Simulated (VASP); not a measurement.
**C: computed properties**

Calculation: LDA (Ceperley-Alder, Perdew-Zunger), VASP's LDA PAW potentials (set 64) (plane waves; VASP).

```json
{
  "space_group": "P6/mmm (191)",
  "cell": "a = b = 2.4470 Å, c = 19.9963 Å, α = β = 90.00°, γ = 120.00°",
  "band gap (over mesh and band path)": "none (metal, semimetal or under 0.01 eV)",
  "optical Γ-point spectrum": "895, 1601 (×2) cm⁻¹",
  "C11": "182 GPa",
  "C12": "34.0 GPa",
  "C66": "74.1 GPa"
}
```

```
CELL_PARAMETERS angstrom
      2.44700     0.00000     0.00000
     -1.22350     2.11916     0.00000
      0.00000     0.00000    19.99633
ATOMIC_POSITIONS crystal
  C  0.66667 0.33333 0.00000
  C  0.33333 0.66667 0.00000
```

The cell holds vacuum, so volume and density refer to the whole cell.  The cell holds a wide vacuum, so values per volume refer to the whole cell. The elastic constants are thus diluted by the vacuum: multiply them by the cell's height c to get the sheet's in-plane stiffness.

The cell is a single flat sheet of graphene with vacuum.
